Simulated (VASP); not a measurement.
# KCaI3 in VASP: further runs

Aim: see how the results for KCaI3 move with the level of theory and the settings. Levels: PBE, r2SCAN. Tasks: single point.

Everything below comes from runs of VASP 6.6.1. Logs are shortened: lines on timing, memory, paths and dates and some standing lists are left out, and cuts for length are marked.

**1. The cell of the first run**

Symmetry: Pm-3m, No. 221, cubic system. The conventional cell has a = 6.141 Å, b = 6.141 Å, c = 6.141 Å, α = 90.00°, β = 90.00°, γ = 90.00°. K (site symmetry m-3m) has 12 I at 4.34 Å and 8 Ca at 5.32 Å within 5.7 Å. Within 4.0 Å of Ca (site symmetry m-3m) lie 6 I at 3.07 Å. Within 4.0 Å of I (site symmetry 4/mmm) lie 2 Ca at 3.07 Å.

**2. Single point, PBE**

Input file INCAR:

```
SYSTEM = KCaI3
  PREC = Accurate
  ENCUT = 520
  EDIFF = 1E-6
  ISMEAR = -1
  SIGMA = 0.02
  LREAL = .False.
  LASPH = .True.
  NELM = 100
  ALGO = Normal
  ISIF = 2
  LWAVE = .False.
  LCHARG = .True.
  GGA = PE
  LELF = .True.
  LVHAR = .True.
  NBANDS = 28
```

Input file KPOINTS:

```
regular mesh
0
Gamma
  4 4 4
  0 0 0
```

Input file POSCAR:

```
KCaI3
1.0
    6.1410212709      0.0000000000      0.0000000000
    0.0000000000      6.1410212709      0.0000000000
    0.0000000000      0.0000000000      6.1410212709
K Ca I
1 1 3
Direct
    0.0000000000      0.0000000000      0.0000000000
    0.5000000000      0.5000000000      0.5000000000
    0.5000000000      0.5000000000      0.0000000000
    0.5000000000      0.0000000000      0.5000000000
    0.0000000000      0.5000000000      0.5000000000
```

Potentials or basis: VASP PAW PBE potentials, release 64 (K_sv, Ca_sv, I).

Started as:

```sh
$ cat potpaw_PBE.64/K_sv/POTCAR potpaw_PBE.64/Ca_sv/POTCAR potpaw_PBE.64/I/POTCAR > POTCAR
$ mpirun -np 1 vasp_std > vasp.out
```

OUTCAR:

```text
SYSTEM = KCaI3
   PREC = Accurate
   ENCUT = 520
   EDIFF = 1E-6
   ISMEAR = -1
   LREAL = .False.
   LASPH = .True.
   NELM = 100
   ISIF = 2
   GGA = PE

 ion  position               nearest neighbor table
   1  0.000  0.000  0.000-
   2  0.500  0.500  0.500-   3 3.07   4 3.07   5 3.07   3 3.07   4 3.07   5 3.07
   3  0.500  0.500  0.000-   2 3.07   2 3.07
   4  0.500  0.000  0.500-   2 3.07   2 3.07
   5  0.000  0.500  0.500-   2 3.07   2 3.07

  LATTYP: Found a simple cubic cell.
 ALAT       =     6.1410212709

  Lattice vectors:

 A1 = (   6.1410212709,   0.0000000000,   0.0000000000)
 A2 = (   0.0000000000,   6.1410212709,   0.0000000000)
 A3 = (   0.0000000000,   0.0000000000,   6.1410212709)

Analysis of symmetry for initial positions (statically):
=====================================================================
 Subroutine PRICEL returns:
 Original cell was already a primitive cell.

 Routine SETGRP: Setting up the symmetry group for a
 simple cubic supercell.

 Subroutine GETGRP returns: Found 48 space group operations
 (whereof 48 operations were pure point group operations)
 out of a pool of 48 trial point group operations.

The static configuration has the point symmetry O_h .

Analysis of symmetry for dynamics (positions and initial velocities):
=====================================================================
 Subroutine PRICEL returns:
 Original cell was already a primitive cell.

 Routine SETGRP: Setting up the symmetry group for a
 simple cubic supercell.

 Subroutine GETGRP returns: Found 48 space group operations
 (whereof 48 operations were pure point group operations)
 out of a pool of 48 trial point group operations.

The dynamic configuration has the point symmetry O_h .

 Subroutine INISYM returns: Found 48 space group operations
 (whereof 48 operations are pure point group operations),
 and found     1 'primitive' translations

----------------------------------------------------------------------------------------

                                     Primitive cell

  volume of cell :     231.5911

  direct lattice vectors                    reciprocal lattice vectors
     6.141021271  0.000000000  0.000000000     0.162839364  0.000000000  0.000000000
     0.000000000  6.141021271  0.000000000     0.000000000  0.162839364  0.000000000
     0.000000000  0.000000000  6.141021271     0.000000000  0.000000000  0.162839364

  length of vectors
     6.141021271  6.141021271  6.141021271     0.162839364  0.162839364  0.162839364

  position of ions in fractional coordinates (direct lattice)
     0.000000000  0.000000000  0.000000000
     0.500000000  0.500000000  0.500000000
     0.500000000  0.500000000  0.000000000
     0.500000000  0.000000000  0.500000000
     0.000000000  0.500000000  0.500000000

  ion indices of the primitive-cell ions
   primitive index   ion index
                 1           1
                 2           2
                 3           3
                 4           4
                 5           5

----------------------------------------------------------------------------------------

 KPOINTS: regular mesh

Automatic generation of k-mesh.
 Grid dimensions read from file:
 generate k-points for:    4    4    4

 Generating k-lattice:

  Cartesian coordinates                     Fractional coordinates (reciprocal lattice)
     0.040709841  0.000000000  0.000000000     0.250000000  0.000000000  0.000000000
     0.000000000  0.040709841  0.000000000     0.000000000  0.250000000  0.000000000
     0.000000000  0.000000000  0.040709841     0.000000000  0.000000000  0.250000000

  Length of vectors
     0.040709841  0.040709841  0.040709841

  Shift w.r.t. Gamma in fractional coordinates (k-lattice)
     0.000000000  0.000000000  0.000000000

 Subroutine IBZKPT returns following result:
 ===========================================

 Found     10 irreducible k-points:

 Following reciprocal coordinates:
            Coordinates               Weight
  0.000000  0.000000  0.000000      1.000000
  0.250000  0.000000  0.000000      6.000000
  0.500000  0.000000  0.000000      3.000000
  0.250000  0.250000  0.000000     12.000000
  0.500000  0.250000  0.000000     12.000000
  0.500000  0.500000  0.000000      3.000000
  0.250000  0.250000  0.250000      8.000000
  0.500000  0.250000  0.250000     12.000000
  0.500000  0.500000  0.250000      6.000000
  0.500000  0.500000  0.500000      1.000000
   k-points           NKPTS =     10   k-points in BZ     NKDIM =     10   number of bands    NBANDS=     28
   number of dos      NEDOS =    301   number of ions     NIONS =      5
   total plane-waves  NPLWV = 110592
   dimension x,y,z NGX =    48 NGY =   48 NGZ =   48
   dimension x,y,z NGXF=    96 NGYF=   96 NGZF=   96
   ions per type =               1   1   3
   NGX,Y,Z   is equivalent  to a cutoff of  12.99, 12.99, 12.99 a.u.
   NGXF,Y,Z  is equivalent  to a cutoff of  25.99, 25.99, 25.99 a.u.
 SYSTEM =  KCaI3
   PREC   = accura    normal or accurate (medium, high low for compatibility)
   ISTART =      0    job   : 0-new  1-cont  2-samecut
   ICHARG =      2    charge: 1-file 2-atom 10-const
   ISPIN  =      1    spin polarized calculation?
   LNONCOLLINEAR =      F non collinear calculations
   LSORBIT =      F    spin-orbit coupling
   LASPH  =      T    aspherical Exc in radial PAW
   ENCUT  =  520.0 eV  38.22 Ry    6.18 a.u.  11.42 11.42 11.42*2*pi/ulx,y,z
   NELM   =    100;   NELMIN=  2; NELMDL= -5     # of ELM steps
   EDIFF  = 0.1E-05   stopping-criterion for ELM
   LREAL  =      F    real-space projection
   EDIFFG = 0.1E-04   stopping-criterion for IOM
   NSW    =      0    number of steps for IOM
   IBRION =     -1    ionic relax: 0-MD 1-quasi-New 2-CG
   NFREE  =      0    steps in history (QN), initial steepest desc. (CG)
   ISIF   =      2    stress and relaxation
   ISYM   =      2    0-nonsym 1-usesym 2-fastsym
   POTIM  = 0.5000    time-step for ionic-motion
   TEBEG  =    0.0;   TEEND  =   0.0 temperature during run
   PSTRESS=    0.0 pullay stress
   NELECT =      40.0000    total number of electrons
   NUPDOWN=      -1.0000    fix difference up-down
   EMIN   =  10.00;   EMAX   =-10.00  energy-range for DOS
   EFERMI =   0.00;   METHOD = LEGACY
   ISMEAR =    -1;   SIGMA  =   0.02  broadening in eV -4-tet -1-fermi 0-gaus
   EFERMI_NEDOS =   21; number of points for ismear=-14 and -15
   IALGO  =     38    algorithm
   IMIX   =      4    mixing-type and parameters
     AMIX     =   0.40;   BMIX     =  1.00
     AMIX_MAG =   1.60;   BMIX_MAG =  1.00
  volume/ion in A,a.u.               =      46.32       312.57
  Fermi-wavevector in a.u.,A,eV,Ry     =   0.911705  1.722872 11.309239  0.831206
  Thomas-Fermi vector in A             =   2.036015
   LORBIT       =      0    0 simple, 1 ext, 2 COOP (PROOUT), +10 PAW based schemes
   GGA     = PE    functional components
   LHFCALC =     F    Hartree Fock is set to
   AEXX    =    0.0000 exact exchange contribution
   IVDW    =     0    specifies the selected vdW correction
   LEPSILON=     F    determine dielectric tensor
   LRPA    =     F    only Hartree local field effects (RPA)
 non-spin polarized calculation
  energy-cutoff  :      520.00
  volume of cell :      231.59
 maximum number of plane-waves:      6302
 NGX is ok and might be reduce to    48
   NGX = 23   NGY = 23   NGZ = 23

 number of electron      40.0000004 magnetization

 Free energy of the ion-electron system (eV)
  ---------------------------------------------------
  ext. energy  EPLUGINS =         0.00000000
  ---------------------------------------------------
  free energy    TOTEN  =       -15.04486716 eV

  energy without entropy =      -15.04486716  energy(sigma->0) =      -15.04486716

 E-fermi :   0.9796     XC(G=0):  -7.1475

 val. band max:        0.4920074879   @ k =   0.5000   0.5000   0.5000
 cond. band min:       3.7578396981   @ k =   0.0000   0.0000   0.0000
 fundamental gap:      3.2658322101
 Fermi energy:         0.9795923303

 k-point     1 :       0.0000    0.0000    0.0000
  band No.  band energies     occupation
      1     -39.4305      2.00000
      2     -29.4951      2.00000
      3     -20.4572      2.00000
      4     -20.4572      2.00000
      5     -20.4572      2.00000
      6     -12.9438      2.00000
[... 20 lines left out ...]
     27       5.3617      0.00000
     28       5.7382      0.00000

 k-point     2 :       0.2500    0.0000    0.0000
  band No.  band energies     occupation
      1     -39.4305      2.00000
      2     -29.4951      2.00000
      3     -20.4591      2.00000
      4     -20.4571      2.00000
      5     -20.4571      2.00000
      6     -12.9456      2.00000
[... 20 lines left out ...]
     27       5.8561      0.00000
     28       6.2900      0.00000

 k-point     3 :       0.5000    0.0000    0.0000
  band No.  band energies     occupation
      1     -39.4306      2.00000
      2     -29.4951      2.00000
      3     -20.4611      2.00000
      4     -20.4570      2.00000
      5     -20.4570      2.00000
      6     -12.9474      2.00000
[... 20 lines left out ...]
     27       5.5252      0.00000
     28       6.9635      0.00000

 k-point     4 :       0.2500    0.2500    0.0000
  band No.  band energies     occupation
      1     -39.4306      2.00000
      2     -29.4951      2.00000
      3     -20.4591      2.00000
      4     -20.4591      2.00000
      5     -20.4570      2.00000
      6     -12.9455      2.00000
[... 144 lines left out ...]
     27       6.4022      0.00000
     28       6.7827      0.00000

 k-point     9 :       0.5000    0.5000    0.2500
  band No.  band energies     occupation
      1     -39.4306      2.00000
      2     -29.4951      2.00000
      3     -20.4609      2.00000
      4     -20.4609      2.00000
      5     -20.4589      2.00000
      6     -12.9455      2.00000
[... 20 lines left out ...]
     27       6.4474      0.00000
     28       6.7745      0.00000

 k-point    10 :       0.5000    0.5000    0.5000
  band No.  band energies     occupation
      1     -39.4306      2.00000
      2     -29.4951      2.00000
      3     -20.4608      2.00000
      4     -20.4608      2.00000
      5     -20.4608      2.00000
      6     -12.9449      2.00000
[... 20 lines left out ...]
     27       5.8435      0.00000
     28       7.5819      0.00000

------------------------ aborting loop because EDIFF is reached ----------------------------------------

  FORCE on cell =-STRESS in cart. coord.  units (eV):
  Direction    XX          YY          ZZ          XY          YZ          ZX
  --------------------------------------------------------------------------------------
  -------------------------------------------------------------------------------------
  Total        0.4302629      0.4302629      0.4302629     -0.0000000     -0.0000000      0.0000000
  in kB        2.9766154      2.9766154      2.9766154     -0.0000000     -0.0000000      0.0000000
  external PRESSURE =       2.9766154 kB  Pullay stress =       0.0000000 kB

 VOLUME and BASIS-vectors are now :
 -----------------------------------------------------------------------------
  energy-cutoff  :      520.00
  volume of cell :      231.59
      direct lattice vectors                 reciprocal lattice vectors
     6.141021271  0.000000000  0.000000000     0.162839364  0.000000000  0.000000000
     0.000000000  6.141021271  0.000000000     0.000000000  0.162839364  0.000000000
     0.000000000  0.000000000  6.141021271     0.000000000  0.000000000  0.162839364

 POSITION                                       TOTAL-FORCE (eV/Angst)
 -----------------------------------------------------------------------------------
      0.00000      0.00000      0.00000         0.000000      0.000000      0.000000
      3.07051      3.07051      3.07051         0.000000      0.000000      0.000000
      3.07051      3.07051      0.00000         0.000000      0.000000      0.000000
      3.07051      0.00000      3.07051         0.000000      0.000000      0.000000
      0.00000      3.07051      3.07051         0.000000      0.000000      0.000000
 -----------------------------------------------------------------------------------
    total drift:                                0.000000     -0.000000     -0.000000

  FREE ENERGIE OF THE ION-ELECTRON SYSTEM (eV)
  ---------------------------------------------------
  free  energy   TOTEN  =       -15.0448671554 eV

  energy  without entropy=      -15.0448671554  energy(sigma->0) =      -15.04486716
```

It took 53 s on 1 thread of Intel Xeon Platinum 8488C (Sapphire Rapids), shared host; peak memory 0.35 GiB.

Results:

| Item | Value |
| --- | --- |
| Free energy | -15.0449 eV |
| Pressure | 0.3 GPa |
| Band gap on the k mesh | 3.27 eV (least direct gap 3.59 eV) |

Caveat: spin-orbit coupling is left out, which moves the levels of the heavy elements. A k mesh can miss the band edges.

**3. Single point, r2SCAN (epitaxial xy strain -1.0%)**

Edit POSCAR of step 2 so:

```diff
@@ -2,5 +2,5 @@
 1.0
-    6.1410212709      0.0000000000      0.0000000000
-    0.0000000000      6.1410212709      0.0000000000
-    0.0000000000      0.0000000000      6.1410212709
+    6.0796110582      0.0000000000      0.0000000000
+    0.0000000000      6.0796110582      0.0000000000
+    0.0000000000      0.0000000000      6.1717263773
 K Ca I
```

Input file INCAR.step1:

```
  PREC = Accurate
  ENCUT = 520
  ISMEAR = 0
  SIGMA = 0.01
  LREAL = F
  LASPH = T
  NELM = 100
  NBANDS = 28
  GGA = PE
  ALGO = Normal
  EDIFF = 1E-4
  LWAVE = T
  LCHARG = F
```

Input file INCAR.step2:

```
  PREC = Accurate
  ENCUT = 520
  EDIFF = 1E-6
  ISMEAR = 0
  SIGMA = 0.01
  LREAL = F
  LASPH = T
  NELM = 100
  ALGO = Normal
  ISIF = 2
  LWAVE = F
  LCHARG = F
  METAGGA = R2SCAN
  LMIXTAU = T
  NBANDS = 28
  ISTART = 1
```

Input file KPOINTS:

```
Automatic mesh
0
Gamma
  4 4 4
```

Potentials or basis: VASP PAW PBE potentials, release 64 (K_sv, Ca_sv, I).

Started as:

```sh
$ cat potpaw_PBE.64/K_sv/POTCAR potpaw_PBE.64/Ca_sv/POTCAR potpaw_PBE.64/I/POTCAR > POTCAR
$ cp INCAR.step1 INCAR
$ mpirun -np 1 vasp_std > vasp.out
$ cp INCAR.step2 INCAR
$ mpirun -np 1 vasp_std > vasp.out
```

Run time: 4.4 min. Hardware: 1 thread of Intel Xeon Platinum 8488C (Sapphire Rapids), shared host; peak memory 0.43 GiB.

It converged, with:

| Quantity | Value |
| --- | --- |
| Free energy | -95.2685 eV |
| Pressure | 0.3 GPa |
| Band gap on the k mesh | 3.87 eV (least direct gap 4.24 eV) |

Stress tensor (GPa, compression positive):
```
0.48 0.00 0.00
0.00 0.48 0.00
0.00 0.00 0.00
```

Levels at points of the mesh, in eV from the valence-band top:
```
           k point  band 18  band 19  band 20  band 21  band 22  band 23
(0.00, 0.00, 0.00)    -0.37    -0.37    -0.37     3.87     4.20     4.21
(0.50, 0.00, 0.00)    -0.86    -0.51    -0.49     4.33     5.31     5.36
(0.50, 0.50, 0.00)    -1.07    -1.07    -0.01     5.38     5.43     5.43
(0.00, 0.00, 0.50)    -0.86    -0.48    -0.48     4.30     5.29     5.29
(0.50, 0.00, 0.50)    -1.08    -1.07    -0.05     5.35     5.41     5.44
(0.50, 0.50, 0.50)    -0.04    -0.04     0.00     4.44     5.90     5.90
```

Caveat: the cell differs from its parent crystal (epitaxial xy strain -1.0%); the PAW data sets were made with another functional, which shifts forces and pressure a little; spin-orbit coupling is left out, which moves the levels of the heavy elements. A k mesh can miss the band edges.
